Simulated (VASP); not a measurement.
Consider the following.

```
MnSb
1.0
    1.91352    -3.31432     0.00000
    1.91352     3.31432     0.00000
    0.00000     0.00000     4.56050
Mn Sb
2 2
Direct
  0.00000   0.00000   0.50000
  0.00000   0.00000   0.00000
  0.33333   0.66667   0.25000
  0.66667   0.33333   0.75000
```
Starting moments (μB, in the order of the record's atoms Mn Mn Sb Sb): 2.1 2.1 -0.1 -0.1.

The numbers are results of LDA (Ceperley-Alder, Perdew-Zunger), VASP's LDA PAW potentials (set 64) (plane waves; VASP), not measurements. Run with 500 eV cut-off, 9×9×7 Γ-centred mesh, first-order Methfessel-Paxton smearing of 0.10 eV, potentials Mn_pv Sb.

Energy and stress use the plane-wave basis of the starting cell.

Problem. The ions, cell shape and volume at an external pressure of 45.0 GPa are relaxed. Which structure does the run end with?

Solution. 
```
MnSb
1.0
    1.88085    -3.25773     0.00000
    1.88085     3.25773     0.00000
    0.00000     0.00000     4.50295
Mn Sb
2 2
Direct
  0.00000   0.00000   0.50000
  0.00000   0.00000   0.00000
  0.33333   0.66667   0.25000
  0.66667   0.33333   0.75000
```
Space group P6_3/mmc (194), at a tolerance of 0.03 Å. The cell ends with 0.00 μB, on the sites 0.00 0.00 0.00 0.00 μB.

Problem. How do energy and volume change from the first to the last step?

Solution. The energy (σ→0) changes by +155.2 meV/atom and the volume by -4.6 %, in 7 ionic steps.

```csv
step,E(σ→0) (eV),max force (eV/Å),pressure (GPa),volume (Å³)
1,-28.8124,0.000,30.00,57.85
2,-24.3298,0.000,119.30,47.24
3,-28.2494,0.000,43.95,55.39
4,-28.2108,0.000,44.69,55.25
5,-28.1944,0.000,45.12,55.19
6,-28.1925,0.000,45.19,55.18
7,-28.1917,0.000,45.17,55.18
```

The compound is MnSb in the NiAs type structure. This run relaxes it under an external pressure of 45 GPa. Symmetry was kept, so distortions that lower it aren't found.
